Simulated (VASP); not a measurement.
# LaP (F-43m) in VASP: a series of runs

LaP is run at these levels: LDA, PBE; tasks: single point.

Program: VASP 6.6.1. These are calculated values, not measurements. Logs are shortened: lines on timing, memory, paths and dates and some standing lists are left out, and cuts for length are marked.

### 1 The cell of the first run

It takes space group F-43m (No. 216, cubic). Conventional cell: a = 6.628 Å, b = 6.628 Å, c = 6.628 Å, α = 90.00°, β = 90.00°, γ = 90.00°. La (site symmetry -43m) has 4 P at 2.87 Å within 3.8 Å. P (site symmetry -43m) has 4 La at 2.87 Å within 3.8 Å.

### 2 Single point, LDA

Contents of INCAR:

```
ALGO = Normal
EDIFF = 1E-6
ENCUT = 500
GGA_COMPAT = False
ISIF = 2
ISMEAR = 0
LASPH = True
LCHARG = False
LMAXMIX = 6
LREAL = False
LWAVE = False
NBANDS = 15
NELM = 200
PREC = Accurate
SIGMA = 0.05
```

Contents of KPOINTS:

```
k-points
0
Gamma
  10 10 10
```

Contents of POSCAR:

```
LaP
1.0
    0.0000000000      3.3137789163      3.3137789163
    3.3137789163      0.0000000000      3.3137789163
    3.3137789163      3.3137789163      0.0000000000
La P
1 1
Direct
    0.0000000000      0.0000000000      0.0000000000
    0.2500000000      0.2500000000      0.2500000000
```

Potentials or basis: VASP PAW LDA potentials, release 64 (La, P).

The run is started by

```
$ cat potpaw_LDA.64/La/POTCAR potpaw_LDA.64/P/POTCAR > POTCAR
$ mpirun -np 1 vasp_std > vasp.out
```

OUTCAR:

```text
EDIFF = 1E-6
   ENCUT = 500
   ISIF = 2
   ISMEAR = 0
   LASPH = True
   LREAL = False
   NELM = 200
   PREC = Accurate

 ion  position               nearest neighbor table
   1  0.000  0.000  0.000-   2 2.87   2 2.87   2 2.87   2 2.87
   2  0.250  0.250  0.250-   1 2.87   1 2.87   1 2.87   1 2.87

  LATTYP: Found a face centered cubic cell.
 ALAT       =     6.6275578326

  Lattice vectors:

 A1 = (   0.0000000000,   3.3137789163,   3.3137789163)
 A2 = (   3.3137789163,   0.0000000000,   3.3137789163)
 A3 = (   3.3137789163,   3.3137789163,   0.0000000000)

Analysis of symmetry for initial positions (statically):
=====================================================================
 Subroutine PRICEL returns:
 Original cell was already a primitive cell.

 Routine SETGRP: Setting up the symmetry group for a
 face centered cubic supercell.

 Subroutine GETGRP returns: Found 24 space group operations
 (whereof 24 operations were pure point group operations)
 out of a pool of 48 trial point group operations.

The static configuration has the point symmetry T_d .

Analysis of symmetry for dynamics (positions and initial velocities):
=====================================================================
 Subroutine PRICEL returns:
 Original cell was already a primitive cell.

 Routine SETGRP: Setting up the symmetry group for a
 face centered cubic supercell.

 Subroutine GETGRP returns: Found 24 space group operations
 (whereof 24 operations were pure point group operations)
 out of a pool of 48 trial point group operations.

The dynamic configuration has the point symmetry T_d .

 Subroutine INISYM returns: Found 24 space group operations
 (whereof 24 operations are pure point group operations),
 and found     1 'primitive' translations

----------------------------------------------------------------------------------------

                                     Primitive cell

  volume of cell :      72.7781

  direct lattice vectors                    reciprocal lattice vectors
     0.000000000  3.313778916  3.313778916    -0.150885141  0.150885141  0.150885141
     3.313778916  0.000000000  3.313778916     0.150885141 -0.150885141  0.150885141
     3.313778916  3.313778916  0.000000000     0.150885141  0.150885141 -0.150885141

  length of vectors
     4.686391086  4.686391086  4.686391086     0.261340731  0.261340731  0.261340731

  position of ions in fractional coordinates (direct lattice)
     0.000000000  0.000000000  0.000000000
     0.250000000  0.250000000  0.250000000

  ion indices of the primitive-cell ions
   primitive index   ion index
                 1           1
                 2           2

----------------------------------------------------------------------------------------

 KPOINTS: k-points

Automatic generation of k-mesh.
 Grid dimensions read from file:
 generate k-points for:   10   10   10

 Generating k-lattice:

  Cartesian coordinates                     Fractional coordinates (reciprocal lattice)
    -0.015088514  0.015088514  0.015088514     0.100000000  0.000000000  0.000000000
     0.015088514 -0.015088514  0.015088514     0.000000000  0.100000000  0.000000000
     0.015088514  0.015088514 -0.015088514     0.000000000  0.000000000  0.100000000

  Length of vectors
     0.026134073  0.026134073  0.026134073

  Shift w.r.t. Gamma in fractional coordinates (k-lattice)
     0.000000000  0.000000000  0.000000000

 Subroutine IBZKPT returns following result:
 ===========================================

 Found     47 irreducible k-points:

 Following reciprocal coordinates:
            Coordinates               Weight
  0.000000  0.000000  0.000000      1.000000
  0.100000  0.000000  0.000000      8.000000
  0.200000  0.000000  0.000000      8.000000
  0.300000  0.000000  0.000000      8.000000
  0.400000  0.000000  0.000000      8.000000
  0.500000  0.000000  0.000000      4.000000
[... 16 lines left out ...]
  0.300000  0.300000  0.000000      6.000000
  0.400000  0.300000  0.000000     24.000000
 [... further k-points ...]
   k-points           NKPTS =     47   k-points in BZ     NKDIM =     47   number of bands    NBANDS=     15
   number of dos      NEDOS =    301   number of ions     NIONS =      2
   total plane-waves  NPLWV =  46656
   dimension x,y,z NGX =    36 NGY =   36 NGZ =   36
   dimension x,y,z NGXF=    72 NGYF=   72 NGZF=   72
   ions per type =               1   1
   NGX,Y,Z   is equivalent  to a cutoff of  12.77, 12.77, 12.77 a.u.
   NGXF,Y,Z  is equivalent  to a cutoff of  25.54, 25.54, 25.54 a.u.
 SYSTEM =  unknown system
   PREC   = accura    normal or accurate (medium, high low for compatibility)
   ISTART =      0    job   : 0-new  1-cont  2-samecut
   ICHARG =      2    charge: 1-file 2-atom 10-const
   ISPIN  =      1    spin polarized calculation?
   LNONCOLLINEAR =      F non collinear calculations
   LSORBIT =      F    spin-orbit coupling
   LASPH  =      T    aspherical Exc in radial PAW
   ENCUT  =  500.0 eV  36.75 Ry    6.06 a.u.   8.54  8.54  8.54*2*pi/ulx,y,z
   NELM   =    200;   NELMIN=  2; NELMDL= -5     # of ELM steps
   EDIFF  = 0.1E-05   stopping-criterion for ELM
   LREAL  =      F    real-space projection
   EDIFFG = 0.1E-04   stopping-criterion for IOM
   NSW    =      0    number of steps for IOM
   IBRION =     -1    ionic relax: 0-MD 1-quasi-New 2-CG
   NFREE  =      0    steps in history (QN), initial steepest desc. (CG)
   ISIF   =      2    stress and relaxation
   ISYM   =      2    0-nonsym 1-usesym 2-fastsym
   POTIM  = 0.5000    time-step for ionic-motion
   TEBEG  =    0.0;   TEEND  =   0.0 temperature during run
   PSTRESS=    0.0 pullay stress
   NELECT =      16.0000    total number of electrons
   NUPDOWN=      -1.0000    fix difference up-down
   EMIN   =  10.00;   EMAX   =-10.00  energy-range for DOS
   EFERMI =   0.00;   METHOD = LEGACY
   ISMEAR =     0;   SIGMA  =   0.05  broadening in eV -4-tet -1-fermi 0-gaus
   EFERMI_NEDOS =   21; number of points for ismear=-14 and -15
   IALGO  =     38    algorithm
   IMIX   =      4    mixing-type and parameters
     AMIX     =   0.40;   BMIX     =  1.00
     AMIX_MAG =   1.60;   BMIX_MAG =  1.00
  volume/ion in A,a.u.               =      36.39       245.57
  Fermi-wavevector in a.u.,A,eV,Ry     =   0.988055  1.867154 13.282735  0.976253
  Thomas-Fermi vector in A             =   2.119554
   LORBIT       =      0    0 simple, 1 ext, 2 COOP (PROOUT), +10 PAW based schemes
   GGA     = CA    functional components
   LHFCALC =     F    Hartree Fock is set to
   AEXX    =    0.0000 exact exchange contribution
   IVDW    =     0    specifies the selected vdW correction
   LEPSILON=     F    determine dielectric tensor
   LRPA    =     F    only Hartree local field effects (RPA)
 non-spin polarized calculation
 Gauss-broadening in eV      SIGMA  =   0.05
  energy-cutoff  :      500.00
  volume of cell :       72.78
 maximum number of plane-waves:      1868
 NGX is ok and might be reduce to    36
   NGX = 17   NGY = 17   NGZ = 17

 number of electron      16.0000001 magnetization

 Free energy of the ion-electron system (eV)
  ---------------------------------------------------
  ext. energy  EPLUGINS =         0.00000000
  ---------------------------------------------------
  free energy    TOTEN  =       -13.52895042 eV

  energy without entropy =      -13.52895042  energy(sigma->0) =      -13.52895042

 E-fermi :   3.8932     XC(G=0):  -8.5238

 val. band max:        3.5679183615   @ k =  -0.3000   0.5000   0.2000
 cond. band min:       4.9548444845   @ k =  -0.3000   0.5000   0.2000
 fundamental gap:      1.3869261230
 Fermi energy:         3.8932106905

 k-point     1 :       0.0000    0.0000    0.0000
  band No.  band energies     occupation
      1     -28.1841      2.00000
      2     -11.8756      2.00000
      3     -11.8756      2.00000
      4     -11.8756      2.00000
      5      -4.7983      2.00000
      6       2.3344      2.00000
      7       2.3344      2.00000
      8       2.3344      2.00000
      9       5.1146      0.00000
     10       6.2110      0.00000
     11       6.2110      0.00000
     12       6.2110      0.00000
     13       6.3856      0.00000
     14       6.3856      0.00000
     15       6.3856      0.00000

 k-point     2 :       0.1000    0.0000    0.0000
  band No.  band energies     occupation
      1     -28.1827      2.00000
      2     -11.9075      2.00000
      3     -11.8792      2.00000
      4     -11.8792      2.00000
      5      -4.7373      2.00000
      6       2.2515      2.00000
      7       2.3781      2.00000
      8       2.3781      2.00000
      9       5.3032      0.00000
     10       6.1696      0.00000
     11       6.1696      0.00000
     12       6.2019      0.00000
     13       6.3468      0.00000
     14       6.3468      0.00000
     15       6.3862      0.00000

 k-point     3 :       0.2000    0.0000    0.0000
  band No.  band energies     occupation
      1     -28.1789      2.00000
      2     -11.9887      2.00000
      3     -11.8887      2.00000
      4     -11.8887      2.00000
      5      -4.5838      2.00000
      6       2.1389      2.00000
      7       2.4878      2.00000
      8       2.4878      2.00000
      9       5.6344      0.00000
     10       6.0724      0.00000
     11       6.0724      0.00000
     12       6.1815      0.00000
     13       6.3230      0.00000
     14       6.3230      0.00000
     15       6.3878      0.00000
[... 343 lines left out ...]
 k-point    23 :       0.3000    0.3000    0.0000
  band No.  band energies     occupation
      1     -28.1710      2.00000
      2     -12.0952      2.00000
      3     -11.9372      2.00000
      4     -11.9372      2.00000
      5      -4.2726      2.00000
      6       1.7113      2.00000
      7       3.0272      2.00000
      8       3.0272      2.00000
      9       5.1064      0.00000
     10       6.0145      0.00000
     11       6.1692      0.00000
     12       6.2621      0.00000
     13       6.2621      0.00000
     14       6.4008      0.00000
     15       6.4343      0.00000

 k-point    24 :       0.4000    0.3000    0.0000
  band No.  band energies     occupation
      1     -28.1680      2.00000
      2     -12.1393      2.00000
      3     -11.9566      2.00000
      4     -11.9479      2.00000
      5      -4.1651      2.00000
      6       1.7362      2.00000
      7       3.1590      2.00000
      8       3.1880      2.00000
      9       5.0955      0.00000
     10       6.0309      0.00000
     11       6.1471      0.00000
     12       6.2466      0.00000
     13       6.2639      0.00000
     14       6.3860      0.00000
     15       6.4450      0.00000

 [... further k-points ...]
[... 5 lines left out ...]
  --------------------------------------------------------------------------------------
  -------------------------------------------------------------------------------------
  Total       -1.2530812     -1.2530812     -1.2530812      0.0000000      0.0000000      0.0000000
  in kB      -27.5860302    -27.5860302    -27.5860302      0.0000000      0.0000000      0.0000000
  external PRESSURE =     -27.5860302 kB  Pullay stress =       0.0000000 kB

 VOLUME and BASIS-vectors are now :
 -----------------------------------------------------------------------------
  energy-cutoff  :      500.00
  volume of cell :       72.78
      direct lattice vectors                 reciprocal lattice vectors
     0.000000000  3.313778916  3.313778916    -0.150885141  0.150885141  0.150885141
     3.313778916  0.000000000  3.313778916     0.150885141 -0.150885141  0.150885141
     3.313778916  3.313778916  0.000000000     0.150885141  0.150885141 -0.150885141

 POSITION                                       TOTAL-FORCE (eV/Angst)
 -----------------------------------------------------------------------------------
      0.00000      0.00000      0.00000         0.000000      0.000000      0.000000
      1.65689      1.65689      1.65689        -0.000000     -0.000000     -0.000000
 -----------------------------------------------------------------------------------
    total drift:                               -0.000000     -0.000000     -0.000000

  FREE ENERGIE OF THE ION-ELECTRON SYSTEM (eV)
  ---------------------------------------------------
  free  energy   TOTEN  =       -13.5289504229 eV

  energy  without entropy=      -13.5289504229  energy(sigma->0) =      -13.52895042
```

It took 76 s on 1 thread of Intel Xeon 8481C, shared host; peak memory 0.22 GiB.

Results:

```
Free energy            : -13.5290 eV
Pressure               : -2.8 GPa
Band gap on the k mesh : 1.39 eV
```

Caveat: spin-orbit coupling is left out, which moves the levels of the heavy elements. A k mesh can miss the band edges.

### 3 Single point, PBE (36.39 Å³/atom)

Contents of INCAR:

```
ALGO     = Normal         # electronic algorithm
EDIFF    = 1E-6           # SCF threshold, eV
ENCUT    = 500            # plane-wave cutoff, eV
GGA      = PE             # functional
GGA_COMPAT= F            
ISIF     = 2              # what is computed and relaxed
ISMEAR   = 0              # smearing method
LASPH    = T              # aspherical terms in the spheres
LCHARG   = T              # write CHGCAR
LELF     = T              # ELF
LMAXMIX  = 6              # l up to which the mixer works
LREAL    = F              # projectors in reciprocal space
LVHAR    = T            
LWAVE    = F              # write WAVECAR
NBANDS   = 15             # bands
NELM     = 200            # most SCF steps
PREC     = Accurate       # precision mode
SIGMA    = 0.05           # smearing width, eV
```

KPOINTS is that of step 2.

POSCAR is that of step 2.

Potentials or basis: VASP PAW PBE potentials, release 64 (La, P).

The run is started by

```
$ cat potpaw_PBE.64/La/POTCAR potpaw_PBE.64/P/POTCAR > POTCAR
$ mpirun -np 1 vasp_std > vasp.out
```

Wall time 62 s (1 thread of Intel Xeon (Emerald Rapids), shared host); peak memory 0.24 GiB.

It converged, with:

```yaml
Free_energy: -12.5277 eV
Pressure: -0.1 GPa
Band_gap_on_the_k_mesh: 1.53 eV
```

Levels at points of the mesh, in eV from the valence-band top:
```csv
k point,band 4,band 5,band 6,band 7,band 8,band 9,band 10,band 11,band 12,band 13
"(0.00, 0.00, 0.00)",-15.52,-8.38,-1.22,-1.22,-1.22,1.77,2.86,2.86,2.86,3.04
"(0.50, 0.00, 0.00)",-15.55,-7.82,-1.09,-0.83,-0.83,2.48,2.68,2.70,2.70,2.99
"(0.50, 0.50, 0.00)",-15.61,-7.63,-1.88,-0.01,-0.01,1.62,2.60,2.78,2.88,2.88
```

Caveat: spin-orbit coupling is left out, which moves the levels of the heavy elements. A k mesh can miss the band edges.

### 4 Single point, PBE

Contents of INCAR:

```
SYSTEM = LaP
ALGO = Normal
EDIFF = 1E-6
ENCUT = 500
GGA = PE
GGA_COMPAT = .FALSE.
ISIF = 2
ISMEAR = 0
LASPH = .TRUE.
LCHARG = .FALSE.
LMAXMIX = 6
LREAL = .FALSE.
LWAVE = .FALSE.
NBANDS = 15
NELM = 200
PREC = Accurate
SIGMA = 0.05
```

Contents of KPOINTS:

```
k-points
0
G
  10 10 10
  0 0 0
```

POSCAR is that of step 3.

The run is started by

```
$ cat potpaw_PBE.64/La/POTCAR potpaw_PBE.64/P/POTCAR > POTCAR
$ mpirun -np 1 vasp_std > vasp.out
```

Run time: 45 s. Hardware: 1 thread of Intel Xeon 8481C, shared host; peak memory 0.24 GiB.

The run converged. Its results:

```
Free energy            : -12.5277 eV
Pressure               : -0.1 GPa
Band gap on the k mesh : 1.53 eV
```

Levels at points of the mesh, in eV from the valence-band top:
| k point | band 5 | band 6 | band 7 | band 8 | band 9 | band 10 | band 11 | band 12 |
| --- | --- | --- | --- | --- | --- | --- | --- | --- |
| (0.00, 0.00, 0.00) | -8.38 | -1.22 | -1.22 | -1.22 | 1.77 | 2.86 | 2.86 | 2.86 |
| (0.50, 0.00, 0.00) | -7.82 | -1.09 | -0.83 | -0.83 | 2.48 | 2.68 | 2.70 | 2.70 |
| (0.50, 0.50, 0.00) | -7.63 | -1.88 | -0.01 | -0.01 | 1.62 | 2.60 | 2.78 | 2.88 |

Caveat: spin-orbit coupling is left out, which moves the levels of the heavy elements. A k mesh can miss the band edges.

### 5 Single point, PBE (38.94 Å³/atom)

This run uses another cell than the first one, of 38.94 Å³/atom.

Contents of INCAR:

```
ALGO = Normal ; EDIFF = 1E-6
ENCUT = 500 ; GGA = PE
GGA_COMPAT = False ; ISIF = 2
ISMEAR = 0 ; LASPH = True
LCHARG = False ; LMAXMIX = 6
LREAL = False ; LWAVE = False
NBANDS = 15 ; NELM = 200
PREC = Accurate ; SIGMA = 0.05
```

Contents of KPOINTS:

```
k-points
0
Gamma
  10 10 10
```

Contents of POSCAR:

```
LaP
1.0
    0.0000000000      3.3893633031      3.3893633031
    3.3893633031      0.0000000000      3.3893633031
    3.3893633031      3.3893633031      0.0000000000
La P
1 1
Direct
    0.0000000000      0.0000000000      0.0000000000
    0.2500000000      0.2500000000      0.2500000000
```

The run is started by

```
$ cat potpaw_PBE.64/La/POTCAR potpaw_PBE.64/P/POTCAR > POTCAR
$ mpirun -np 1 vasp_std > vasp.out
```

It took 76 s on 1 thread of Intel Xeon 8481C, shared host; peak memory 0.24 GiB.

It converged, with:

```
Free energy            : -12.4783 eV
Pressure               : -2.9 GPa
Band gap on the k mesh : 1.57 eV
```

Levels at points of the mesh, in eV from the valence-band top:
```csv
k point,band 6,band 7,band 8,band 9,band 10,band 11
"(0.00, 0.00, 0.00)",-1.07,-1.07,-1.07,1.71,2.66,2.66
"(0.50, 0.00, 0.00)",-1.04,-0.72,-0.72,2.36,2.52,2.54
"(0.50, 0.50, 0.00)",-1.71,-0.01,-0.01,1.65,2.46,2.59
```

Caveat: spin-orbit coupling is left out, which moves the levels of the heavy elements. A k mesh can miss the band edges.

### 6 Summary

```tsv
level	potentials or basis	cell	gap on the mesh (eV)	pressure (GPa)
LDA	VASP PAW LDA potentials, release 64 (La, P)	a = 4.686 Å, angles 60.0°, 2 atoms	1.39	-2.8
PBE	VASP PAW PBE potentials, release 64 (La, P)	a = 4.686 Å, angles 60.0°, 2 atoms	1.53	-0.1
PBE	VASP PAW PBE potentials, release 64 (La, P)	a = 4.793 Å, angles 60.0°, 2 atoms	1.57	-2.9
```

Alike in all rows: task single point; no spin polarisation; k mesh 10 × 10 × 10; cutoff (eV) 500; smearing gaussian 0.05 eV.

Caveats: spin-orbit coupling is left out, which moves the levels of the heavy elements.

Total energies depend on the potentials used, so only differences within one code and one set of settings carry meaning.
